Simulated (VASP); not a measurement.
Method: PBE GGA, VASP's PBE PAW potentials (set 64) (plane waves; VASP).

A VASP calculation is set up with these files.

INCAR:
```
! general
SYSTEM = Be2C
PREC   = Accurate
ENCUT  = 520   ! plane-wave cut-off (eV)
LREAL  = F
LASPH  = T
ICHARG = 11   ! fixed density

! electronic loop
EDIFF  = 1E-7   ! SCF stop (eV)
NELM   = 100
ALGO   = Normal

! smearing
ISMEAR = 0   ! Gaussian
SIGMA  = 0.05   ! width (eV)

! functional
GGA    = PE

! output
LWAVE  = F
LCHARG = F
LORBIT = 11   ! lm-projected
```

KPOINTS:
```
k-points along high-symmetry lines
15
Line-mode
Reciprocal
  0.000000   0.000000   0.000000 ! GAMMA
  0.500000   0.000000   0.500000 ! X

  0.500000   0.000000   0.500000 ! X
  0.625000   0.250000   0.625000 ! U

  0.375000   0.375000   0.750000 ! K
  0.000000   0.000000   0.000000 ! GAMMA

  0.000000   0.000000   0.000000 ! GAMMA
  0.500000   0.500000   0.500000 ! L

  0.500000   0.500000   0.500000 ! L
  0.500000   0.250000   0.750000 ! W

  0.500000   0.250000   0.750000 ! W
  0.500000   0.000000   0.500000 ! X
```

**POSCAR**
```
Be2C
1
    0.0000000000     2.1645254480     2.1645254480
    2.1645254480     0.0000000000     2.1645254480
    2.1645254480     2.1645254480     0.0000000000
Be C
2 1
Direct
  0.2500000000   0.2500000000   0.2500000000
  0.7500000000   0.7500000000   0.7500000000
  0.0000000000   0.0000000000   0.0000000000
```

POTCAR, in this order: Be C (PBE.64 set). Program: vasp_std. Read from the step before: CHGCAR.

The resulting files:

OUTCAR:
```
 ion  position               nearest neighbor table
   1  0.250  0.250  0.250-   3 1.87   3 1.87   3 1.87   3 1.87   2 2.16   2 2.16   2 2.16   2 2.16
                             2 2.16   2 2.16
   2  0.750  0.750  0.750-   3 1.87   3 1.87   3 1.87   3 1.87   1 2.16   1 2.16   1 2.16   1 2.16
                             1 2.16   1 2.16
   3  0.000  0.000  0.000-   2 1.87   2 1.87   2 1.87   1 1.87   2 1.87   1 1.87   1 1.87   1 1.87
  LATTYP: Found a face centered cubic cell.
 ALAT       =     4.3290508960
 Subroutine PRICEL returns:
 Original cell was already a primitive cell.
 Subroutine GETGRP returns: Found 48 space group operations
The static configuration has the point symmetry O_h .
The dynamic configuration has the point symmetry O_h .
 Subroutine INISYM returns: Found 48 space group operations
   k-points           NKPTS =     90   k-points in BZ     NKDIM =     90   number of bands    NBANDS=      8
   number of dos      NEDOS =    301   number of ions     NIONS =      3
   total plane-waves  NPLWV =  13824
   dimension x,y,z NGX =    24 NGY =   24 NGZ =   24
   dimension x,y,z NGXF=    48 NGYF=   48 NGZF=   48
   ions per type =               2   1
   PREC   = accura    normal or accurate (medium, high low for compatibility)
   ISTART =      0    job   : 0-new  1-cont  2-samecut
   ICHARG =     11    charge: 1-file 2-atom 10-const
   ISPIN  =      1    spin polarized calculation?
   LNONCOLLINEAR =      F non collinear calculations
   LSORBIT =      F    spin-orbit coupling
   INIWAV =      1    electr: 0-lowe 1-rand  2-diag
   ENCUT  =  520.0 eV  38.22 Ry    6.18 a.u.   5.69  5.69  5.69*2*pi/ulx,y,z
   NELM   =    100;   NELMIN=  2; NELMDL= -5     # of ELM steps
   EDIFF  = 0.1E-06   stopping-criterion for ELM
   LREAL  =      F    real-space projection
   NLSPLINE    = F    spline interpolate recip. space projectors
   LMAXMIX     =    2 max onsite mixed and CHGCAR
   VOSKOWN=      0    Vosko Wilk Nusair interpolation
   EDIFFG = 0.1E-05   stopping-criterion for IOM
   NSW    =      0    number of steps for IOM
   NBLOCK =      1;   KBLOCK =      1    inner block; outer block
   IBRION =     -1    ionic relax: 0-MD 1-quasi-New 2-CG
   NFREE  =      0    steps in history (QN), initial steepest desc. (CG)
   ISIF   =      2    stress and relaxation
...
```

File OSZICAR:
```
       N       E                     dE             d eps       ncg     rms          rms(c)
DAV:   1     0.420481137195E+01    0.42048E+01   -0.41766E+03  1456   0.914E+02
DAV:   2    -0.152814925406E+02   -0.19486E+02   -0.18459E+02  2336   0.121E+02
DAV:   3    -0.156045269394E+02   -0.32303E+00   -0.29827E+00  1760   0.148E+01
DAV:   4    -0.156060379027E+02   -0.15110E-02   -0.15110E-02  2344   0.998E-01
DAV:   5    -0.156060424314E+02   -0.45287E-05   -0.45287E-05  1800   0.254E-02
DAV:   6    -0.156060424949E+02   -0.63505E-07   -0.63505E-07  2248   0.243E-03
   1 F= -.15606042E+02 E0= -.15606042E+02  d E =-.195940E-15
```

File OUTCAR:
```
 val. band max:        7.7303533327   @ k =   0.0000   0.0000   0.0000

 cond. band min:       8.8878911563   @ k =   0.5000   0.0000   0.5000



 k-point     1 :       0.0000    0.0000    0.0000
  band No.  band energies     occupation
      1      -7.3102      2.00000
      2       7.7304      2.00000
      3       7.7304      2.00000
      4       7.7304      2.00000
      5      11.8581      0.00000
      6      11.8581      0.00000
      7      11.8581      0.00000
      8      14.4822      0.00000

 k-point     2 :       0.0357    0.0000    0.0357
  band No.  band energies     occupation
      1      -7.2830      2.00000
      2       7.5806      2.00000
      3       7.5806      2.00000
      4       7.6333      2.00000
      5      11.8769      0.00000
      6      12.0347      0.00000
      7      12.0347      0.00000
      8      14.5408      0.00000

 k-point     3 :       0.0714    0.0000    0.0714
  band No.  band energies     occupation
      1      -7.2016      2.00000
      2       7.1962      2.00000
      3       7.1962      2.00000
      4       7.3590      2.00000
      5      11.9324      0.00000
      6      12.4985      0.00000
      7      12.4985      0.00000
      8      14.6597      0.00000

 k-point     4 :       0.1071    0.0000    0.1071
  band No.  band energies     occupation
      1      -7.0666      2.00000
      2       6.6909      2.00000
      3       6.6909      2.00000
      4       6.9461      2.00000
      5      12.0223      0.00000
      6      13.1335      0.00000
      7      13.1335      0.00000
      8      14.6575      0.00000

 k-point     5 :       0.1429    0.0000    0.1429
  band No.  band energies     occupation
      1      -6.8789      2.00000
      2       6.1450      2.00000
      3       6.1450      2.00000
      4       6.4350      2.00000
      5      12.1429      0.00000
      6      13.8568      0.00000
      7      13.8568      0.00000
      8      14.2951      0.00000
...
```

The density is held fixed in this step, so its total energy and stress have no physical meaning.

The compound is Be2C in the antifluorite structure. It was relaxed first.
